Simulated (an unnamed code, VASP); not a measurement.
**Cross-check of SiSe2 between VASP and the unnamed code**

One calculation is typed for both programs; each brings its own data sets. How far apart do they land? The cell is taken from a series of runs on this material, whose earlier steps may have relaxed, scaled, displaced or heated it; both programs get it as it stands.

Method: plane waves, with VASP 6.6.1 beside it; PBE0, in the unnamed code.

### Step 1. Set-up

The cell holds 3 atoms: 1 Si and 2 Se. Cell: a = 3.508 Å, b = 3.508 Å, c = 28.900 Å, α = 90.0°, β = 90.0°, γ = 120.0°. Vacuum lies along c.

Structure file:

```xyz
3
Lattice="3.5082 0.0000 0.0000 -1.7541 3.0382 0.0000 0.0000 0.0000 28.9000" Properties=species:S:1:pos:R:3
Si    0.0000    0.0000   14.4500
Se    0.0000    2.0255   15.8863
Se    1.7541    1.0127   13.0137
```

### Step 2. VASP: single point, PBE0

A single point takes one fixed geometry, so differences don't come from the geometry; what else differs is listed under the comparison.

Lines of VASP's logs that name or quote its potential files are left out.

The run reads the wave functions of an earlier VASP run, which isn't shown here.

Contents of INCAR:

```
SYSTEM = SiSe2
PREC = Accurate
ENCUT = 400
EDIFF = 1E-06
NELM = 100
ISMEAR = 0
SIGMA = 0.01
LREAL = .FALSE.
ALGO = Normal
LHFCALC = .TRUE.
AEXX = 0.25
GGA = PE
LASPH = .TRUE.
NBANDS = 14
PRECFOCK = Fast
LORBIT = 11
LWAVE = .FALSE.
LCHARG = .FALSE.
KPAR = 4
NCORE = 2
ISIF = 2
LDIPOL = .TRUE.
IDIPOL = 3
DIPOL = 0.5 0.5 0.5
LVHAR = .TRUE.
```

Contents of POSCAR:

```
SiSe2
1.0
    3.5082383166      0.0000000000      0.0000000000
   -1.7541191583      3.0382235047      0.0000000000
    0.0000000000      0.0000000000     28.9000000000
Si Se
1 2
Direct
    0.0000000000      0.0000000000      0.5000000000
    0.3333333333      0.6666666667      0.5496987747
    0.6666666667      0.3333333333      0.4503012253
```

Contents of KPOINTS:

```
Automatic mesh
0
Gamma
6 6 1
0 0 0
```

Potentials, in the order of the species: Si and Se (PBE family, release 64).

Run with:

```
mpirun -np 8 vasp_std
```

Numbers of over 12 decimals in the logs are rounded to 6 here.

Log:

```text
[banner, memory and clock lines left out]
running    8 mpi-ranks, on    1 nodes
 distrk:  each k-point on    2 cores,    4 groups
 distr:  one band on    2 cores,    1 groups

 POSCAR found type information on POSCAR SiSe
 POSCAR found :  2 types and       3 ions
 LDA part: xc-table for (Slater+PW92), standard interpolation
 found WAVECAR, reading the header
 POSCAR, INCAR and KPOINTS ok, starting setup
 FFT: planning ... GRIDC
 FFT: planning ... GRID_SOFT
 FFT: planning ... GRID
 reading WAVECAR
 the WAVECAR file was read successfully
 initial charge from wavefunction
 entering main loop
       N       E                     dE             d eps       ncg     rms          rms(c)
DAV:   1    -0.177962828939E+02   -0.17796E+02   -0.55239E-01   250   0.566E+00    0.264E+00
DAV:   2    -0.178035025220E+02   -0.72196E-02   -0.42944E-02   256   0.103E+00    0.192E+00
DAV:   3    -0.178007091761E+02    0.27933E-02   -0.32076E-03   268   0.374E-01    0.114E+00
DAV:   4    -0.178002196859E+02    0.48949E-03   -0.10763E-03   256   0.206E-01    0.639E-01
DAV:   5    -0.178000487170E+02    0.17097E-03   -0.15733E-04   250   0.821E-02    0.355E-01
DAV:   6    -0.177999755496E+02    0.73167E-04   -0.64530E-05   268   0.524E-02    0.194E-01
DAV:   7    -0.177999599492E+02    0.15600E-04   -0.24484E-05   274   0.308E-02    0.105E-01
DAV:   8    -0.177999569364E+02    0.30128E-05   -0.42440E-06   262   0.131E-02    0.569E-02
DAV:   9    -0.177999567765E+02    0.15987E-06   -0.89961E-07   218   0.660E-03
   1 F= -.17799957E+02 E0= -.17799957E+02  d E =-.104093E-36
```

OUTCAR, selected parts (step 2):

```text
ion  position               nearest neighbor table
   1  0.000  0.000  0.500-   2 2.48   3 2.48   2 2.48   3 2.48   3 2.48   2 2.48
   2  0.333  0.667  0.550-   1 2.48   1 2.48   1 2.48
   3  0.667  0.333  0.450-   1 2.48   1 2.48   1 2.48

  LATTYP: Found a hexagonal cell.
 ALAT       =     3.5082383166
 C/A-ratio  =     8.2377527955

 Subroutine GETGRP returns: Found 12 space group operations
 (whereof 12 operations were pure point group operations)

The static configuration has the point symmetry D_3d.

 Found      7 irreducible k-points:

   k-points           NKPTS =      7   k-points in BZ     NKDIM =     36   number of bands    NBANDS=     14

   dimension x,y,z NGX =    24 NGY =   24 NGZ =  192
   dimension x,y,z NGXF=    48 NGYF=   48 NGZF=  384

   ENCUT  =  400.0 eV  29.40 Ry    5.42 a.u.   5.72  5.72 47.13*2*pi/ulx,y,z

   NELECT =      16.0000    total number of electrons

 k-points in reciprocal lattice and weights: Automatic mesh
   0.00000000  0.00000000  0.00000000       0.028
   0.16666667  0.00000000  0.00000000       0.167
   0.33333333  0.00000000  0.00000000       0.167
   0.50000000  0.00000000  0.00000000       0.083
   0.16666667  0.16666667  0.00000000       0.167
   0.33333333  0.16666667  0.00000000       0.333
   0.33333333  0.33333333  0.00000000       0.056

  exchange ACFDT corr.  =         0.00000000  see jH, gK, PRB 81, 115126

 dipolmoment           0.000000      0.000000      0.000000 electrons x Angstroem

 average (electrostatic) potential at core
       1 -89.8653       2 -57.2829       3 -57.2829

 E-fermi :  -4.3674

 k-point     1 :       0.0000    0.0000    0.0000
  band No.  band energies     occupation
    ...
      4      -6.0919      2.00000
      5      -5.0531      2.00000
      6      -5.0531      2.00000
      7      -4.7793      2.00000
      8      -4.7793      2.00000
      9      -0.6849      0.00000
     10       0.6369      0.00000
     11       1.5503      0.00000
     12       1.5503      0.00000
     13       1.9270      0.00000
    ...

 k-point     2 :       0.1667    0.0000    0.0000
  band No.  band energies     occupation
    ...
      4      -7.7493      2.00000
      5      -6.2235      2.00000
      6      -6.2233      2.00000
      7      -5.8916      2.00000
      8      -4.4558      2.00000
      9      -0.2189      0.00000
     10       1.2528      0.00000
     11       2.2487      0.00000
     12       2.3277      0.00000
     13       2.4844      0.00000
    ...

 k-point     3 :       0.3333    0.0000    0.0000
  band No.  band energies     occupation
    ...
      4      -9.8211      2.00000
      5      -7.7828      2.00000
      6      -7.2864      2.00000
      7      -5.6508      2.00000
      8      -4.8676      2.00000
      9      -1.8667      0.00000
     10       1.6286      0.00000
     11       2.0908      0.00000
     12       3.1694      0.00000
     13       3.4145      0.00000
    ...

  Total       -1.2322388     -1.2322388     -1.5383811      0.0000000      0.0000000      0.0000000
  in kB       -6.4091261     -6.4091261     -8.0014348      0.0000000      0.0000000      0.0000000
  external PRESSURE =      -6.9398956 kB  Pullay stress =       0.0000000 kB

  energy-cutoff  :      400.00
  volume of cell :      308.04
      direct lattice vectors                 reciprocal lattice vectors
     3.508238317  0.000000000  0.000000000     0.285043349  0.164569854  0.000000000
    -1.754119158  3.038223505  0.000000000     0.000000000  0.329139709  0.000000000
     0.000000000  0.000000000 28.900000000     0.000000000  0.000000000  0.034602076

 POSITION                                       TOTAL-FORCE (eV/Angst)
 -----------------------------------------------------------------------------------
      0.00000      0.00000     14.45000        -0.000000      0.000000      0.000000
     -0.00000      2.02548     15.88629        -0.000000     -0.000000     -0.520588
      1.75412      1.01274     13.01371         0.000000      0.000000      0.520588
 -----------------------------------------------------------------------------------
    total drift:                               -0.000000     -0.000000      0.000000

  FREE ENERGIE OF THE ION-ELECTRON SYSTEM (eV)
  ---------------------------------------------------
  free  energy   TOTEN  =       -17.7999567765 eV

  energy  without entropy=      -17.7999567765  energy(sigma->0) =      -17.79995678

 vacuum level on the upper side and lower side of the slab         2.087         2.087

 total charge
# of ion       s       p       d       tot
------------------------------------------
    1        0.684   0.749   0.000   1.433
    2        1.487   2.384   0.042   3.913
    3        1.487   2.384   0.042   3.913
--------------------------------------------------
tot          3.658   5.517   0.084   9.259

[... 3 further parts left out ...]
```

The k-mesh is coarse for unscreened exact exchange, which converges slowly with it.

### Step 3. The unnamed code: single point, PBE0

The unnamed code runs on its PAW soft_1 files.

The same cell, functional and mesh now go to the unnamed code, which takes its cutoff from its data sets.

Contents of input.yaml:

```yaml
crystal:
  lattice:
    - [3.5082383166, 0.0, 0.0]
    - [-1.7541191583, 3.0382235047, 0.0]
    - [0.0, 0.0, 28.9]
  atoms:
    - { symbol: Si, position: [0.0, 0.0, 0.5] }
    - { symbol: Se, position: [0.3333333333, 0.6666666667, 0.5496987747] }
    - { symbol: Se, position: [0.6666666667, 0.3333333333, 0.4503012253] }
  periodic: [true, true, false]
kpoints:
  mp_grid: { grid: [6, 6, 1] }
  band_path:
    path:
      - [0.0, 0.0, 0.0]
      - [0.5, 0.0, 0.0]
      - [0.3333333333, 0.3333333333, 0.0]
      - [0.15, 0.0, 0.0]
    npoints: 1
hamiltonian:
  xc: pbe0
  pseudopotentials: { kind: paw, paw: { folder: soft_1 } }
scf:
  occupations: { method: fixed }
  n_extra_bands: 5
output:
  eigenvalues: true
```

Run with:

```
dft run input.yaml --threads 4 --pin off --max-ram 17510MiB --backend cpu --events-out ev --progress --plain --runs-dir out
```

Log:

```text
scf.n_extra_bands = 5 over 18 filled bands (N_el = 36.0): the run solves 23 bands
Engine: dft, aarch64-unknown-linux-gnu
Pseudopotentials: kind: paw
Pseudopotential: Si, paw, valence charge 4, recommended cutoff 420 eV (normal), soft_1/Si.paw
Pseudopotential: Se, paw, valence charge 16, recommended cutoff 420 eV (normal), soft_1/Se.paw
Functional definition: PBE0
  parameter a = 0.25
  parameter kappa = 0.804
  parameter beta = 0.066725
  exchange = (1 - a)*pbe_x(kappa = kappa, mu = beta*pi^2/3) + a*exact_x
  correlation = pbe_c(beta = beta)
davidson cushion auto → on  (no smearing: the cushion is to keep the highest requested band from converging to the state above it; pin scf.eigensolver.cushion to override)
Crystal: 3 atoms, lattice volume = 308.040 Å³
Basis set: ecut = 420 eV, 5971 PW (Γ)
Bands: 23, of which v1, the nominal top of the filled ones, is band 18 counted from 1 (17 counted from 0)
Symmetry: 12 space group operations
Space group: P-3m1 (ITA 164), of the structure as read, at distance tolerance 6.8e-5 Å
k-points: 7 of 36
Non-local potential: Si, projectors of the file, l = 0: 2, l = 1: 2, l = 2: 1
Non-local potential: Se, projectors of the file, l = 0: 2, l = 1: 2, l = 2: 3, l = 3: 1
PAW form: soft (Blöchl's): semilocal exchange-correlation on the pseudo side does not see the compensation charge
PAW frozen core: Si, regenerated for the run's functional, and the local potential with it (the file was generated under x = pbe(κ = 0.804, μ = 0.219515), c = pbe(β = 0.066725))
PAW frozen core: Se, regenerated for the run's functional, and the local potential with it (the file was generated under x = pbe(κ = 0.804, μ = 0.219515), c = pbe(β = 0.066725))
PAW one-centre angular grid: Si, 110 points (default); XC on 64 Gauss nodes
PAW one-centre angular grid: Se, 590 points (default); XC on 64 Gauss nodes
Initial density: superposition of atomic densities (neutral atoms: chi_scale 0, normalization atom)
Initial wavefunctions: pseudopotential atomic-orbital guess
Functional: x = pbe(κ = 0.804, μ = 0.219515), c = pbe(β = 0.066725), warm-up for x = 0.75 pbe(κ = 0.804, μ = 0.219515) + 0.25 exact, c = pbe(β = 0.066725)
iter 1 solved again at ethr=1.68e-3 eV; its pass at ethr=1.00e-1 eV (dr2=6.04e-1 eV) is discarded
SCF iter   1: F=—  HF=-11575.091335 eV  |F-HF|=—  |Δ(HF+E_count)|=         —  Δρ=1.44e-2  dr2=6.06e-1  ethr=1.68e-3  ⟨swp⟩=5.9  Hψ=1012  notcnv=0
preconditioner: auto → none  [insulator: Δε(μ)=0.676 eV  Ē_g=10.540 eV  n_scr=16 (ndim 8)  ℏωp=8.5 eV  f_vac=0.761]
SCF iter   2: F=—  HF=-11574.970805 eV  |F-HF|=—  |Δ(HF+E_count)|=   1.21e-1  Δρ=6.40e-3  dr2=7.90e-2  ethr=1.68e-3  ⟨swp⟩=3.4  Hψ=421  notcnv=0  defer=1
SCF iter   3: F=—  HF=-11574.968227 eV  |F-HF|=—  |Δ(HF+E_count)|=   2.58e-3  Δρ=1.74e-3  dr2=1.08e-2  ethr=2.19e-4  ⟨swp⟩=3.6  Hψ=390  notcnv=0  defer=2
SCF iter   4: F=—  HF=-11574.968416 eV  |F-HF|=—  |Δ(HF+E_count)|=   1.89e-4  Δρ=6.76e-4  dr2=6.14e-3  ethr=2.99e-5  ⟨swp⟩=4.6  Hψ=457  notcnv=0  defer=1
iter 5 solved again at ethr=2.76e-7 eV; its pass at ethr=1.71e-5 eV (dr2=9.93e-5 eV) is discarded
SCF iter   5: F=—  HF=-11574.967185 eV  |F-HF|=—  |Δ(HF+E_count)|=   1.23e-3  Δρ=2.34e-4  dr2=1.13e-4  ethr=2.76e-7  ⟨swp⟩=4.9  Hψ=989  notcnv=0  defer=1
SCF iter   6: F=-11574.967192 eV  HF=-11574.967189 eV  |F-HF|=2.29e-6  |Δ(HF+E_count)|=   3.78e-6  Δρ=6.56e-5  dr2=6.36e-6  ethr=2.76e-7  ⟨swp⟩=3.1  Hψ=415  notcnv=0
SCF 1 stopped early in 6 iterations: F = -11574.967192 eV  dr2 = 6.36e-6
  greatest PAW one-centre occupation: 1.000 electrons in one spin orbital (limit 2), on the Se atom at site 2 (counted from 0), in its partial waves of l = 2
Initial density: handed on by an earlier stage of this run
Initial wavefunctions: those handed on with the density
Functional: x = 0.75 pbe(κ = 0.804, μ = 0.219515) + 0.25 exact, c = pbe(β = 0.066725)
Frozen-core exchange: fock
SCF iter   1: F=—  HF=-11578.455045 eV  |F-HF|=—  |Δ(HF+E_count)|=         —  Δρ=2.20e-3  dr2=2.39e-2  ethr=1.77e-7  ⟨swp⟩=15.6  Hψ=1095  notcnv=0
preconditioner: auto → none  [insulator: Δε(μ)=1.803 eV  Ē_g=12.538 eV  n_scr=16 (ndim 8)  ℏωp=8.5 eV  f_vac=0.766]
SCF iter   2: F=—  HF=-11578.442997 eV  |F-HF|=—  |Δ(HF+E_count)|=   1.20e-2  Δρ=1.11e-3  dr2=1.09e-2  ethr=1.77e-7  ⟨swp⟩=7.7  Hψ=858  notcnv=0  defer=3
SCF iter   3: F=—  HF=-11578.440723 eV  |F-HF|=—  |Δ(HF+E_count)|=   2.27e-3  Δρ=4.81e-4  dr2=2.10e-3  ethr=1.77e-7  ⟨swp⟩=7.1  Hψ=780  notcnv=0  defer=3
SCF iter   4: F=—  HF=-11578.451606 eV  |F-HF|=—  |Δ(HF+E_count)|=   1.09e-2  Δρ=4.11e-4  dr2=5.30e-4  ethr=1.77e-7  ⟨swp⟩=5.9  Hψ=728  notcnv=0  defer=3
SCF iter   5: F=—  HF=-11578.451404 eV  |F-HF|=—  |Δ(HF+E_count)|=   2.03e-4  Δρ=1.18e-4  dr2=7.21e-5  ethr=1.77e-7  ⟨swp⟩=4.1  Hψ=562  notcnv=0  defer=1
SCF iter   6: F=—  HF=-11578.451676 eV  |F-HF|=—  |Δ(HF+E_count)|=   2.73e-4  Δρ=6.76e-5  dr2=1.75e-5  ethr=8.41e-8  ⟨swp⟩=4.7  Hψ=503  notcnv=0
SCF iter   7: F=-11578.451671 eV  HF=-11578.451671 eV  |F-HF|=2.10e-7  |Δ(HF+E_count)|=   4.99e-6  Δρ=1.04e-5  dr2=3.26e-6  ethr=4.05e-8  ⟨swp⟩=3.1  Hψ=422  notcnv=0  defer=1
SCF 2 stopped early in 7 iterations: F = -11578.451671 eV  dr2 = 3.26e-6
hybrid outer 1: dexx = +1.351e-2 eV, tail = 1.69e-4 eV
Frozen-core exchange: fock
SCF iter   1: F=—  HF=-11578.452081 eV  |F-HF|=—  |Δ(HF+E_count)|=         —  Δρ=2.89e-5  dr2=2.02e-6  ethr=2.35e-6  ⟨swp⟩=2.7  Hψ=362  notcnv=0
preconditioner: auto → none  [insulator: Δε(μ)=1.808 eV  Ē_g=12.537 eV  n_scr=16 (ndim 8)  ℏωp=8.5 eV  f_vac=0.767]
SCF iter   2: F=—  HF=-11578.452084 eV  |F-HF|=—  |Δ(HF+E_count)|=   3.21e-6  Δρ=1.57e-5  dr2=6.45e-7  ethr=5.05e-9  ⟨swp⟩=4.9  Hψ=679  notcnv=0  defer=2
iter 3 solved again at ethr=5.18e-11 eV; its pass at ethr=1.24e-9 eV (dr2=1.86e-8 eV) is discarded
SCF iter   3: F=—  HF=-11578.452084 eV  |F-HF|=—  |Δ(HF+E_count)|=   1.45e-7  Δρ=2.53e-6  dr2=2.44e-7  ethr=5.18e-11  ⟨swp⟩=3.4  Hψ=893  notcnv=0  defer=1
SCF iter   4: F=-11578.452085 eV  HF=-11578.452085 eV  |F-HF|=3.30e-8  |Δ(HF+E_count)|=   1.37e-6  Δρ=4.38e-6  dr2=6.53e-8  ethr=5.18e-11  ⟨swp⟩=6.1  Hψ=722  notcnv=0  defer=5
SCF 3 converged in 4 iterations: F = -11578.452085 eV  dr2 = 6.53e-8
hybrid outer 2: dexx = +1.919e-6 eV, tail = 2.10e-7 eV, Δε = 3.82e-3 eV (about 3.32e-4 eV left of the loop's levels)
NSCF: frozen V_eff on 4 k-points
hybrid SCF converged: 2 outer / 11 inner (+6 warm-up), last move |dexx| = 1.92e-6 eV, tail = 2.10e-7 eV
Stability not checked: this state was not tested for a lower state beside it, because the functional holds exact exchange (a hybrid, or Hartree-Fock), whose exchange loop this test does not read (fock_operator; see scf.lower_state_search)
Free energy (F): -11578.452086 eV
Frozen-core exchange: fock
Harris-Foulkes:  -11578.452086 eV  (|F-HF|=3.30e-8)
Internal energy: -11578.452086 eV  (E = F + TS)
E sigma→0 (E₀):  -11578.452086 eV
Fermi energy:    -6.522385 eV
--- Per-component energies (eV) ---
  E_band       = -1350.867932
  E_kinetic    = 263.238459
  E_local      = -66681.499368  (includes V_loc(G=0)·N_el)
  E_nonlocal   = -691.249146
  E_hartree    = 33239.756189
  E_xc         = -175.653622
  E_vxc        = -177.764722  (∫ρ·V_xc dr)
  E_exx        = -157.102475  (= α·E_x^exact, valence–valence)
  E_paw        = -4665.259842  (= ΣΔE_a)
  E_vpaw       = -228.896047  (= ΣTr[D̂ρ^β])
  E_aug_tail   = -0.000735  (compensation charges beyond the density's cutoff)
  E_ewald      = 27291.566207
  E_core_change = -2.247753  (= ΣΔE_core)
  E_smearing   = -0.000000  (= −TS)
  E_closure    = -0.000000  (closes the sum)
  Σ components = -11578.452086   (vs F -11578.452086, Δ=1.82e-12)
--- Band table (eV; the first three rows and the last of 7) ---
  k-point 0: bands = [... 14 lower, -7.1176, -7.1176, -6.8472, -6.8472, -2.7704, -1.4505, -0.5312, -0.5312, ... 1 higher]
  k-point 1: bands = [... 14 lower, -8.2987, -8.2929, -7.9737, -6.5224, -2.3059, -0.8352, 0.1701, 0.2111, ... 1 higher]
  k-point 2: bands = [... 14 lower, -9.8675, -9.3570, -7.7312, -6.9398, -3.9595, -0.4624, -0.0036, 1.0942, ... 1 higher]
  k-point 6: bands = [... 14 lower, -11.7565, -11.3051, -7.8885, -7.8885, -3.0022, 0.6623, 0.6623, 1.8315, ... 1 higher]
  the weakly bound empty levels are not read free of the cell's end (exact_exchange)
```

Run time: 52 s. Hardware: 4 threads of Arm Neoverse V1, shared host; peak memory 3.7 GiB.

### Step 4. Differences

Known differences besides the potentials themselves: exact exchange at q = 0 is treated differently, which shows on coarse meshes; VASP keeps PBE cores, the unnamed code makes them for the functional; fixed occupations in the unnamed code, narrow Gaussian smearing in VASP; the unnamed code cuts the interaction across the vacuum, VASP repeats the sheet with a dipole correction (LDIPOL); the data sets hold 36 valence electrons in the unnamed code (on its PAW soft_1 files) and 16 in VASP; the cutoff is 420 eV in the unnamed code and 400 eV in VASP; VASP takes a coarser grid for exact exchange (PRECFOCK = Fast). Total energies have different zeros and are not compared.

Compared:

```
              quantity  unnamed  VASP  difference
gap on the k mesh (eV)   1.809  1.836      -0.027
```

A gap on the mesh is an upper bound, since the band edges may lie between its points. Where the cell holds vacuum, a pressure given here is an average over it and none of the material.

### Step 5. Summary of results

```
difference in gap on the k mesh (single point, PBE0) : -0.027 eV
```

In words: The difference in gap on the k mesh is -0.027 eV (single point, PBE0), within the 0.08 eV picked in this series as the mark of a large difference. The data sets hold unlike numbers of valence electrons (36 in the unnamed code and 16 in VASP), so part of the differences may come from the potentials. Such differences can come from data sets, numerical settings and the points named under the comparisons, not from the functional's error against experiment.

[Lines on the potential files, build, host, timing and source positions are cut from VASP's logs without a mark.]

[Logs are printed without paths, hosts, clocks, repeated set-up lines and the standing remarks that a program may print on its own settings, such as how far it seeks lower states.]

[Hosts, paths, dates, database ids (printed as entryN), source tags and the programs' standing remarks are cut or masked in the printed files.]

[VASP runs that did not converge can be left out without a line of their own.]
